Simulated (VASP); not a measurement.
All values below come from PBE GGA, VASP's PBE PAW potentials (set 64) (plane waves; VASP 6.6.1).

VASP ran on this input.

File POSCAR:
```
EuS
4.2543650
  0.0000000000   0.7071067010   0.7071067010
  0.7071067010   0.0000000000   0.7071067010
  0.7071067010   0.7071067010   0.0000000000
Eu S
1 1
Cartesian
  0.0000000000   0.0000000000   0.0000000000
  0.7071067010   0.7071067010   0.7071067010
```

**INCAR**
```
# general
SYSTEM =EuS
PREC   =Accurate
ENCUT  =300
LREAL  =.FALSE.
LASPH  =.TRUE.   # aspherical one-centre terms

# electronic loop
EDIFF  =1E-6   # SCF stop (eV)
NELM   =100   # most electronic steps
ALGO   =Normal
LMAXMIX=6   # l cut-off of mixed one-centre charges

# smearing
ISMEAR =0   # Gaussian
SIGMA  =0.272   # width (eV)

# functional
GGA    =PE   # PBE

# spin
ISPIN  =2   # spin-polarised

# ions
ISIF   =2

# output
LWAVE  =.FALSE.
LCHARG =.FALSE.
LORBIT =11
NEDOS  =601   # DOS grid
```

File KPOINTS:
```
Automatic
0
G
 15 15 15
```

POTCAR, in this order: Eu S (PBE.64 set). Program: vasp_std. The INCAR's line for the spin-polarised start is left out here.

The resulting files:

OSZICAR:
```
       N       E                     dE             d eps       ncg     rms          rms(c)
DAV:   1     0.127690526744E+03    0.12769E+03   -0.69029E+03 10047   0.171E+03
DAV:   2     0.199079084515E+01   -0.12570E+03   -0.11260E+03 10912   0.212E+02
DAV:   3    -0.153177967715E+02   -0.17309E+02   -0.17104E+02 10462   0.883E+01
DAV:   4    -0.174449244383E+02   -0.21271E+01   -0.21182E+01 16042   0.267E+01
DAV:   5    -0.175230116406E+02   -0.78087E-01   -0.78044E-01 14683   0.560E+00    0.301E+01
DAV:   6    -0.206522035542E+02   -0.31292E+01   -0.27682E+00 11060   0.141E+01    0.183E+01
DAV:   7    -0.199259107804E+02    0.72629E+00   -0.24908E+00 13220   0.161E+01    0.995E+00
DAV:   8    -0.198795717970E+02    0.46339E-01   -0.20492E+00 12152   0.135E+01    0.812E+00
DAV:   9    -0.198237725234E+02    0.55799E-01   -0.35559E-01 14109   0.609E+00    0.245E+00
DAV:  10    -0.198211924916E+02    0.25800E-02   -0.34119E-02 16137   0.138E+00    0.998E-01
DAV:  11    -0.198213875309E+02   -0.19504E-03   -0.51890E-03 15324   0.367E-01    0.603E-01
DAV:  12    -0.198214128104E+02   -0.25279E-04   -0.12490E-03 15244   0.323E-01    0.380E-01
DAV:  13    -0.198214575666E+02   -0.44756E-04   -0.14119E-04 15294   0.103E-01    0.160E-01
DAV:  14    -0.198215015003E+02   -0.43934E-04   -0.71643E-05 12021   0.723E-02    0.587E-02
DAV:  15    -0.198215015406E+02   -0.40314E-07   -0.65134E-06 15094   0.188E-02
   1 F= -.19821502E+02 E0= -.19795887E+02  d E =-.512284E-01  mag=     6.9578
```

**OUTCAR**
```
------------------------ aborting loop because EDIFF is reached ----------------------------------------
  FORCE on cell =-STRESS in cart. coord.  units (eV):
  Direction    XX          YY          ZZ          XY          YZ          ZX
  --------------------------------------------------------------------------------------
  Total       -1.8925921     -1.8925921     -1.8925921     -0.0000000     -0.0000000      0.0000000
  in kB      -55.6901663    -55.6901663    -55.6901663     -0.0000000     -0.0000000      0.0000000
  external PRESSURE =     -55.6901663 kB  Pullay stress =       0.0000000 kB
  volume of cell :       54.45
      direct lattice vectors                 reciprocal lattice vectors
     0.000000000  3.008290000  3.008290000    -0.166207380  0.166207380  0.166207380
     3.008290000  0.000000000  3.008290000     0.166207380 -0.166207380  0.166207380
     3.008290000  3.008290000  0.000000000     0.166207380  0.166207380 -0.166207380
  FREE ENERGIE OF THE ION-ELECTRON SYSTEM (eV)
  ---------------------------------------------------
  free  energy   TOTEN  =       -19.8215015406 eV

  energy  without entropy=      -19.7702731724  energy(sigma->0) =      -19.79588736

 total charge

# of ion       s       p       d       f       tot
--------------------------------------------------
    1        2.026   5.731   0.303   6.650  14.711
    2        1.316   2.424   0.000   0.000   3.740
--------------------------------------------------
tot          3.342   8.156   0.303   6.650  18.451

 magnetization (x)

# of ion       s       p       d       f       tot
--------------------------------------------------
    1       -0.015  -0.104   0.086   6.621   6.589
    2       -0.006  -0.063   0.000   0.000  -0.069
--------------------------------------------------
tot         -0.021  -0.166   0.086   6.621   6.520
```
(Selected blocks of OUTCAR.)

At this cut-off the stress carries a Pulay error, which pulls relaxed volumes low.  The run has a spin-polarised start. Other spin orders were not tried in this run.

The structure comes from a computed database's EuS entry; how it stands against other phases isn't given here. The cell was not relaxed at this level. The run is one of a series of settings (NEDOS = 601, KPOINTS 15×15×15 Γ-centred mesh against the base run), some of them coarse on purpose.
